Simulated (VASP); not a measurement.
Input:

```yaml
crystal:
  lattice:
    - [3.02593, 0.00000, 0.00000]
    - [-1.51296, 2.62053, 0.00000]
    - [0.00000, 0.00000, 3.22877]
  atoms:
    - { symbol: Ti, position: [0.00766, 0.00190, 0.00025] }
    - { symbol: B, position: [0.32625, 0.66338, 0.50323] }
    - { symbol: B, position: [0.66609, 0.33472, 0.49652] }
```

All values below come from PBE GGA, VASP's PBE PAW potentials (set 64) (plane waves; VASP). Run with 400 eV cut-off, 8×8×7 Γ-centred mesh, Fermi-Dirac smearing of 0.050 eV, potentials Ti_sv B.

Estimate the energy per atom (σ→0), largest force, band gap (on the k-mesh) with the smallest direct gap where there is one.

| Item | Value |
|---|---|
| band gap (on the k-mesh) | none (metal, semimetal or under 0.01 eV) |
| energy per atom (σ→0) | -8.139 eV/atom |
| largest force | 0.512 eV/Å |

The absolute energy has meaning only against runs of the same code, potentials and settings.

The structure comes from a computed database's TiB2 entry; how it stands against other phases isn't given here. The cell was not relaxed at this level, atoms are displaced from their ideal sites.
